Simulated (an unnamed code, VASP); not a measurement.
# P (blue phosphorene monolayer): VASP beside the unnamed code

One calculation is typed for both programs; each brings its own data sets. How far apart do they land? The cell is taken from a series of runs on this material, whose earlier steps may have relaxed, scaled, displaced or heated it; both programs get it as it stands.

Main program and level: unnamed code; plane waves, with VASP 6.6.1 beside it; PBE with D3(BJ).

## Step 1: The starting structure

The cell holds 2 atoms: 2 P. Its edges and angles: a = 3.254 Å, b = 3.254 Å, c = 19.246 Å, α = 90.0°, β = 90.0°, γ = 120.0°. Vacuum lies along c.

## Step 2: unnamed code: single point, PBE with D3(BJ)

The unnamed code runs on its PAW soft_1 files.

With cell and atoms fixed, the geometry can't cause a difference; cores, projectors, grids and the points listed under the comparison can.

input.yaml

```yaml
crystal:
  lattice:
    - [3.2536690426, 0.0, 0.0]
    - [-1.6268345213, 2.8177600464, 0.0]
    - [0.0, 0.0, 19.2460393596]
  atoms:
    - { symbol: P, position: [0.6666666667, 0.3333333333, 0.467628681] }
    - { symbol: P, position: [0.3333333333, 0.6666666667, 0.532371319] }
kpoints:
  mp_grid: { grid: [18, 18, 1] }
  band_path:
    path: [[0, 0, 0], [0.5, 0, 0], [0.33333333, 0.33333333, 0], [0, 0, 0]]
    npoints: 16
hamiltonian:
  xc: pbe
  dispersion: d3bj
  pseudopotentials: { kind: paw, paw: { folder: soft_1 } }
scf:
  occupations: { method: fermi_dirac, width: 0.02585 }
  convergence: { dr2_threshold: 1.0e-10 }
efield:
  axis: 3
  dipole_correction: true
  ramp_position: 0.97
  ramp_width: 0.06
  amplitude: 0
output:
  dos: { projected: true, e_range: [-6, 5] }
  write_potential: true
  write_density: true
  volumetric_format: npy
  elf: true
```

On the command line:

```console
dft run input.yaml --threads 2 --pin off --max-ram 3072MiB --backend cpu --events-out ev --progress --plain --runs-dir out
```

Numbers of over 12 decimals in the logs are rounded to 6 here.

What it wrote:

```text
Engine: dft, aarch64-unknown-linux-gnu
Pseudopotentials: kind: paw
Pseudopotential: P, paw, valence charge 5, recommended cutoff 420 eV (normal), soft_1/P.paw
Functional definition: PBE
  parameter kappa = 0.804
  parameter beta = 0.066725
  exchange = pbe_x(kappa = kappa, mu = beta*pi^2/3)
  correlation = pbe_c(beta = beta)
Crystal: 2 atoms, lattice volume = 176.449 Å³
Basis set: ecut = 420 eV, 3509 PW (Γ)
Bands: 9, of which v1, the nominal top of the filled ones, is band 5 counted from 1 (4 counted from 0)
Symmetry: 6 space group operations
k-points: 37 of 324 (time reversal used)
Non-local potential: P, projectors of the file, l = 0: 2, l = 1: 2, l = 2: 1
PAW form: soft (Blöchl's): semilocal exchange-correlation on the pseudo side does not see the compensation charge
PAW one-centre angular grid: P, 110 points (default); XC on 64 Gauss nodes
Initial density: superposition of atomic densities (neutral atoms: chi_scale 0, normalization atom)
Initial wavefunctions: pseudopotential atomic-orbital guess
Functional: x = pbe(κ = 0.804, μ = 0.219515), c = pbe(β = 0.066725)
SCF iter   1: F=—  HF=-1511.853657 eV  |F-HF|=—  |Δ(HF+E_count)|=         —  Δρ=1.81e-2  dr2=4.41e-1  ethr=3.10e-3  p=0.000 e·Å  D=3.17e-14 V/Å  ΔV_dip=-0.00 eV  dr2_dipole=6.89e-9  V_vac-E_F(+/−)=5.77/5.77 eV  ⟨swp⟩=10.2  Hψ=4026  notcnv=0
efield: sawtooth ramp at fractional position 0.9700 (set: `efield.ramp_position`, or a place that a band, a saddle search or an elastic batch's reference lends), width 0.0600; the density the first Hamiltonian is built on has a dipole p = 0.000 e·Å; the dipole correction subtracts the counter field D = 3.17e-14 V/Å, which shifts the + side's vacuum level by -0.00 eV against the − side's; the planar-averaged density in the ramp window peaks in size at 1.5e-7 e/Å³
preconditioner: auto → none  [insulator: Δε(μ)=1.991 eV  Ē_g=10.216 eV  σ=0.026 eV  W_gap=1.00  n_scr=10 (ndim 8)  ℏωp=8.8 eV  f_vac=0.690  D(μ)=0.00/eV (n_scr^D=0)  ε∞_Penn≈1.7]
SCF iter   2: F=—  HF=-1511.760058 eV  |F-HF|=—  |Δ(HF+E_count)|=   9.36e-2  Δρ=8.22e-3  dr2=7.39e-2  ethr=3.10e-3  p=0.000 e·Å  D=5.94e-5 V/Å  ΔV_dip=-0.00 eV  dr2_dipole=1.00e-7  V_vac-E_F(+/−)=5.27/5.27 eV  ⟨swp⟩=2.0  Hψ=755  notcnv=0
SCF iter   3: F=—  HF=-1511.746677 eV  |F-HF|=—  |Δ(HF+E_count)|=   1.34e-2  Δρ=8.48e-4  dr2=1.06e-3  ethr=7.39e-4  p=-0.000 e·Å  D=-4.32e-4 V/Å  ΔV_dip=0.01 eV  dr2_dipole=4.90e-6  V_vac-E_F(+/−)=5.24/5.23 eV  ⟨swp⟩=2.8  Hψ=498  notcnv=0
SCF iter   4: F=—  HF=-1511.746720 eV  |F-HF|=—  |Δ(HF+E_count)|=   4.26e-5  Δρ=2.62e-4  dr2=4.23e-4  ethr=1.06e-5  p=0.002 e·Å  D=1.62e-3 V/Å  ΔV_dip=-0.03 eV  dr2_dipole=6.90e-5  V_vac-E_F(+/−)=5.17/5.20 eV  ⟨swp⟩=2.6  Hψ=695  notcnv=0
SCF iter   5: F=—  HF=-1511.746924 eV  |F-HF|=—  |Δ(HF+E_count)|=   2.04e-4  Δρ=3.52e-4  dr2=1.73e-3  ethr=4.23e-6  p=-0.003 e·Å  D=-3.57e-3 V/Å  ΔV_dip=0.07 eV  dr2_dipole=3.29e-4  V_vac-E_F(+/−)=5.22/5.15 eV  ⟨swp⟩=2.9  Hψ=663  notcnv=0  recentre
SCF iter   6: F=—  HF=-1511.746658 eV  |F-HF|=—  |Δ(HF+E_count)|=   2.66e-4  Δρ=3.98e-5  dr2=3.39e-6  ethr=4.23e-6  p=0.000 e·Å  D=8.67e-5 V/Å  ΔV_dip=-0.00 eV  dr2_dipole=1.60e-7  V_vac-E_F(+/−)=5.19/5.19 eV  ⟨swp⟩=2.0  Hψ=465  notcnv=0
SCF iter   7: F=—  HF=-1511.746657 eV  |F-HF|=—  |Δ(HF+E_count)|=   7.55e-7  Δρ=1.30e-5  dr2=2.40e-7  ethr=3.39e-8  p=0.000 e·Å  D=2.17e-5 V/Å  ΔV_dip=-0.00 eV  dr2_dipole=2.93e-9  V_vac-E_F(+/−)=5.19/5.19 eV  ⟨swp⟩=2.6  Hψ=569  notcnv=0
SCF iter   8: F=—  HF=-1511.746652 eV  |F-HF|=—  |Δ(HF+E_count)|=   5.32e-6  Δρ=2.76e-6  dr2=8.82e-9  ethr=2.40e-9  p=-0.000 e·Å  D=-5.28e-6 V/Å  ΔV_dip=0.00 eV  dr2_dipole=1.46e-10  V_vac-E_F(+/−)=5.19/5.19 eV  ⟨swp⟩=2.6  Hψ=500  notcnv=0
SCF iter   9: F=—  HF=-1511.746652 eV  |F-HF|=—  |Δ(HF+E_count)|=   8.82e-9  Δρ=5.01e-7  dr2=6.40e-10  ethr=8.82e-11  p=0.000 e·Å  D=2.00e-6 V/Å  ΔV_dip=-0.00 eV  dr2_dipole=2.50e-12  V_vac-E_F(+/−)=5.19/5.19 eV  ⟨swp⟩=2.3  Hψ=540  notcnv=0
SCF iter  10: F=-1511.746652 eV  HF=-1511.746652 eV  |F-HF|=4.55e-13  |Δ(HF+E_count)|=  1.39e-10  Δρ=1.05e-7  dr2=1.93e-11  ethr=1.00e-12  p=-0.000 e·Å  D=-3.64e-7 V/Å  ΔV_dip=0.00 eV  dr2_dipole=2.06e-13  V_vac-E_F(+/−)=5.19/5.19 eV  ⟨swp⟩=5.0  Hψ=1507  notcnv=0
SCF 1 converged in 10 iterations: F = -1511.746652 eV  dr2 = 1.93e-11
  greatest PAW one-centre occupation: 0.816 electrons in one spin orbital (limit 2), on the P atom at site 1 (counted from 0), in its partial waves of l = 0
NSCF: frozen V_eff on 49 k-points
efield: sawtooth ramp at fractional position 0.9700 (kept from the solve that this one continues, or follows in the run), width 0.0600; the density the first Hamiltonian is built on has a dipole p = -0.000 e·Å; the dipole correction subtracts the counter field D = -3.64e-7 V/Å, which shifts the + side's vacuum level by +0.00 eV against the − side's; the planar-averaged density in the ramp window peaks in size at 1.8e-8 e/Å³
WARN: The output density's exchange-correlation potential varies sharply where the density is thin. Do not read a vacuum level from v_tot or v_xc, or from such a field of the output density. On a cell that repeats whose density bears no net charge and no dipole along the vacuum's axis use v_es (v_loc + v_h of the components); under efield.dipole_correction with no amplitude use v_es + v_field, which holds any externa [...]
SCF converged after 10 iterations
Free energy (F): -1511.746652 eV
Harris-Foulkes:  -1511.746652 eV  (|F-HF|=4.55e-13)
Internal energy: -1511.746652 eV  (E = F + TS)
E sigma→0 (E₀):  -1511.746652 eV
Fermi energy:    -2.513855 eV
Dipole field:    D = 0.000000 V/Å  (p = 0.000000 e·Å, saw-weighted, corrected)
Work function:   Φ+ = 5.1900 eV   Φ− = 5.1900 eV
Levels:          The Fermi level and band energies are counted from a zero that moves with the ramp; work functions are not
--- Per-component energies (eV) ---
  E_band       = -87.085412
  E_kinetic    = 135.709279
  E_local      = -2372.110136  (includes V_loc(G=0)·N_el)
  E_nonlocal   = 65.362395
  E_hartree    = 1109.974022
  E_xc         = -144.729008
  E_vxc        = -120.565764  (∫ρ·V_xc dr)
  E_paw        = -1116.336446  (= ΣΔE_a)
  E_vpaw       = -15.429160  (= ΣTr[D̂ρ^β])
  E_aug_tail   = -0.000001  (compensation charges beyond the density's cutoff)
  E_efield     = 0.000000  (sawtooth field / dipole correction)
  E_vefield    = 0.000000  (∫n·V_field dr)
  E_ewald      = 810.811258
  E_disp       = -0.428014  (pairwise vdW)
  E_smearing   = -0.000000  (= −TS)
  E_closure    = -0.000000  (closes the sum)
  Σ components = -1511.746652   (vs F -1511.746652, Δ=0.00e0)
--- Band table (eV; the first three rows and the last of 37) ---
  k-point 0: bands = ["-17.7193", "-9.9592", "-3.9651", "-3.5209", "-3.5209", "0.5041", "0.5078", "0.5078", "1.8497"]
  k-point 1: bands = ["-17.6686", "-9.9231", "-3.9669", "-3.9336", "-3.6417", "0.3633", "0.6614", "0.9323", "1.9148"]
  k-point 2: bands = ["-17.5169", "-9.8212", "-4.9458", "-3.9460", "-3.8451", "-0.0089", "1.0426", "1.7610", "2.1470"]
  k-point 36: bands = ["-13.1405", "-13.1405", "-8.8986", "-5.2263", "-5.2263", "-1.3625", "2.0605", "2.0605", "4.8401"]
```

Elapsed: 4.7 s, on 2 threads of Arm Neoverse V2, shared host; peak memory 0.42 GiB.

## Step 3: VASP: single point, PBE with D3(BJ)

The same cell, functional, mesh and smearing now go to VASP, with its own data sets.

Lines of VASP's logs that name or quote its potential files are left out.

INCAR

```
SYSTEM = P
PREC = Accurate
ENCUT = 400
EDIFF = 1E-06
NELM = 120
ISMEAR = -1
SIGMA = 0.02585
LREAL = .FALSE.
ALGO = Normal
GGA = PE
IVDW = 12
NBANDS = 11
LORBIT = 11
LWAVE = .FALSE.
LCHARG = .FALSE.
ISIF = 2
LDIPOL = .TRUE.
IDIPOL = 3
DIPOL = 0.5 0.5 0.5
LVHAR = .TRUE.
LASPH = .TRUE.
GGA_COMPAT = .FALSE.
EFERMI = MIDGAP
NELMDL = -8
```

POSCAR

```
P
1.0
    3.2536690426      0.0000000000      0.0000000000
   -1.6268345213      2.8177600464      0.0000000000
    0.0000000000      0.0000000000     19.2460393596
P
2
Direct
    0.6666666666      0.3333333332      0.4676286810
    0.3333333332      0.6666666666      0.5323713190
```

KPOINTS

```
Automatic mesh
0
Gamma
18 18 1
0 0 0
```

PAW data sets: P (PBE family, release 64).

On the command line:

```console
mpirun -np 1 vasp_std
```

What it wrote:

```text
[banner, memory and clock lines left out]
running    1 mpi-ranks, on    1 nodes
 distrk:  each k-point on    1 cores,    1 groups
 distr:  one band on    1 cores,    1 groups

 POSCAR found type information on POSCAR P
 POSCAR found :  1 types and       2 ions
 LDA part: xc-table for (Slater+PW92), standard interpolation
 POSCAR, INCAR and KPOINTS ok, starting setup
 FFT: planning ... GRIDC
 FFT: planning ... GRID_SOFT
 FFT: planning ... GRID
 WAVECAR not read
 entering main loop
       N       E                     dE             d eps       ncg     rms          rms(c)
DAV:   1     0.548566215908E+02    0.54857E+02   -0.28643E+03   822   0.508E+02
DAV:   2    -0.620064629986E+01   -0.61057E+02   -0.54495E+02  1297   0.103E+02
DAV:   3    -0.107769291286E+02   -0.45763E+01   -0.45632E+01  1126   0.359E+01
DAV:   4    -0.108316378832E+02   -0.54709E-01   -0.54680E-01  1206   0.464E+00
DAV:   5    -0.108322450735E+02   -0.60719E-03   -0.60716E-03  1159   0.430E-01
DAV:   6    -0.108322544255E+02   -0.93520E-05   -0.93520E-05  1241   0.501E-02
DAV:   7    -0.108322545495E+02   -0.12401E-06   -0.12397E-06  1212   0.457E-03
DAV:   8    -0.108322545535E+02   -0.39463E-08   -0.39963E-08  1107   0.622E-04    0.708E+00
DAV:   9    -0.107603355278E+02    0.71919E-01   -0.51031E-02  1037   0.114E+00    0.414E+00
DAV:  10    -0.107299211168E+02    0.30414E-01   -0.90375E-02  1154   0.155E+00    0.252E-01
DAV:  11    -0.107300864589E+02   -0.16534E-03   -0.50496E-03   995   0.481E-01    0.968E-02
DAV:  12    -0.107300851835E+02    0.12754E-05   -0.22052E-04  1181   0.957E-02    0.613E-02
DAV:  13    -0.107300906301E+02   -0.54466E-05   -0.12711E-04  1059   0.580E-02    0.127E-02
DAV:  14    -0.107301084297E+02   -0.17800E-04   -0.93711E-06  1179   0.193E-02    0.149E-02
DAV:  15    -0.107302067233E+02   -0.98294E-04   -0.43678E-05   923   0.252E-02    0.315E-02
DAV:  16    -0.107302134973E+02   -0.67741E-05   -0.24832E-06  1260   0.791E-03    0.150E-02
DAV:  17    -0.107302520045E+02   -0.38507E-04   -0.33031E-06   969   0.840E-03    0.167E-02
DAV:  18    -0.107302579891E+02   -0.59846E-05   -0.51287E-07  1107   0.301E-03    0.761E-03
DAV:  19    -0.107302654474E+02   -0.74583E-05   -0.25661E-07   974   0.214E-03    0.338E-03
DAV:  20    -0.107302681098E+02   -0.26624E-05   -0.14214E-07  1013   0.147E-03    0.483E-03
DAV:  21    -0.107302693028E+02   -0.11931E-05   -0.11658E-07   969   0.149E-03    0.128E-03
DAV:  22    -0.107302702640E+02   -0.96120E-06   -0.14205E-08   798   0.606E-04
   1 F= -.11158255E+02 E0= -.11158255E+02  d E =-.115497E-17
```

From OUTCAR (step 3):

```text
ion  position               nearest neighbor table
   1  0.667  0.333  0.468-   2 2.25   2 2.25   2 2.25
   2  0.333  0.667  0.532-   1 2.25   1 2.25   1 2.25

  LATTYP: Found a hexagonal cell.
 ALAT       =     3.2536690426
 C/A-ratio  =     5.9151804033

 Subroutine GETGRP returns: Found 12 space group operations
 (whereof 12 operations were pure point group operations)

The static configuration has the point symmetry D_3d.

 Found     37 irreducible k-points:

   k-points           NKPTS =     37   k-points in BZ     NKDIM =     37   number of bands    NBANDS=     11

   dimension x,y,z NGX =    24 NGY =   24 NGZ =  126
   dimension x,y,z NGXF=    48 NGYF=   48 NGZF=  252

   ENCUT  =  400.0 eV  29.40 Ry    5.42 a.u.   5.31  5.31 31.39*2*pi/ulx,y,z

   NELECT =      10.0000    total number of electrons

 k-points in reciprocal lattice and weights: Automatic mesh
   0.00000000  0.00000000  0.00000000       0.003
   0.05555556  0.00000000  0.00000000       0.019
   0.11111111  0.00000000  0.00000000       0.019
   0.16666667  0.00000000  0.00000000       0.019
   0.22222222  0.00000000  0.00000000       0.019
   0.27777778  0.00000000  0.00000000       0.019
   0.33333333  0.00000000  0.00000000       0.019
   0.38888889  0.00000000  0.00000000       0.019
   0.44444444  0.00000000  0.00000000       0.019
[...]
0.33333333  0.27777778  0.00000000       0.037
   0.33333333  0.33333333  0.00000000       0.006

 dipolmoment           0.000000      0.000000     -0.000000 electrons x Angstroem

 average (electrostatic) potential at core
       1 -91.7481       2 -91.7481

 E-fermi :  -2.7122

 k-point     1 :       0.0000    0.0000    0.0000
  band No.  band energies     occupation
      1     -17.8992      2.00000
      2     -10.1921      2.00000
      3      -4.1872      2.00000
      4      -3.7085      2.00000
      5      -3.7085      2.00000
      6       0.3169      0.00000
      7       0.3169      0.00000
      8       0.3550      0.00000
      9       1.6364      0.00000
     10       2.1536      0.00000
    ...

 k-point     2 :       0.0556    0.0000    0.0000
  band No.  band energies     occupation
      1     -17.8485      2.00000
      2     -10.1559      2.00000
      3      -4.1572      2.00000
      4      -4.1511      2.00000
      5      -3.8295      2.00000
      6       0.1773      0.00000
      7       0.4703      0.00000
      8       0.7743      0.00000
      9       1.7028      0.00000
     10       2.2066      0.00000
    ...

 k-point     3 :       0.1111    0.0000    0.0000
  band No.  band energies     occupation
      1     -17.6967      2.00000
      2     -10.0537      2.00000
      3      -5.1293      2.00000
      4      -4.1344      2.00000
      5      -4.0681      2.00000
      6      -0.1953      0.00000
      7       0.8506      0.00000
      8       1.5822      0.00000
      9       1.9497      0.00000
     10       2.3683      0.00000
    ...

 Edisp (eV)   -0.42799

  Total      -0.08526    -0.08526    -0.12348    -0.00000    -0.00000     0.00000
  in kB      -0.77421    -0.77421    -1.12126    -0.00000    -0.00000     0.00000
  external pressure =       -0.89 kB  Pullay stress =        0.00 kB

  energy-cutoff  :      400.00
  volume of cell :      176.45
      direct lattice vectors                 reciprocal lattice vectors
     3.253669043  0.000000000  0.000000000     0.307345334  0.177445912  0.000000000
    -1.626834521  2.817760046  0.000000000     0.000000000  0.354891823  0.000000000
     0.000000000  0.000000000 19.246039360     0.000000000  0.000000000  0.051958742

 POSITION                                       TOTAL-FORCE (eV/Angst)
 -----------------------------------------------------------------------------------
      1.62683      0.93925      9.00000        -0.000000     -0.000000      0.094475
     -0.00000      1.87851     10.24604         0.000000      0.000000     -0.094475
 -----------------------------------------------------------------------------------
    total drift:                                0.000000      0.000000     -0.000000

  FREE ENERGIE OF THE ION-ELECTRON SYSTEM (eV)
  ---------------------------------------------------
  free  energy   TOTEN  =       -11.1582554622 eV

  energy  without entropy=      -11.1582554622  energy(sigma->0) =      -11.15825546

 vacuum level on the upper side and lower side of the slab         2.449         2.449

 total charge
# of ion       s       p       d       tot
------------------------------------------
    1        1.096   1.360   0.000   2.456
    2        1.096   1.360   0.000   2.456
--------------------------------------------------
tot          2.192   2.720   0.000   4.912

[... 3 further parts left out ...]
```

## Step 4: Side by side

Known differences besides the potentials themselves: the cutoff is 420 eV in the unnamed code and 400 eV in VASP. Total energies have different zeros and are not compared.

Compared:

```
              quantity  unnamed  VASP  difference
gap on the k mesh (eV)   1.980  1.993      -0.013
```

A gap on the mesh is an upper bound, since the band edges may lie between its points. Where the cell holds vacuum, a pressure given here is an average over it and none of the material.

## Step 5: Summary of results

```
difference in gap on the k mesh (single point, PBE with D3(BJ)) : -0.013 eV
```

The difference in gap on the k mesh is -0.013 eV (single point, PBE with D3(BJ)), within the 0.08 eV picked in this series as the mark of a large difference. How closely two codes agree says nothing of how well the functional describes the real material.

[Lines on the potential files, build, host, timing and source positions are cut from VASP's logs without a mark.]

[Logs are printed without paths, hosts, clocks, repeated set-up lines and the standing remarks that a program may print on its own settings, such as how far it seeks lower states.]

[Hosts, paths, dates, database ids (printed as entryN), source tags and the programs' standing remarks are cut or masked in the printed files.]

[VASP runs that did not converge can be left out without a line of their own.]
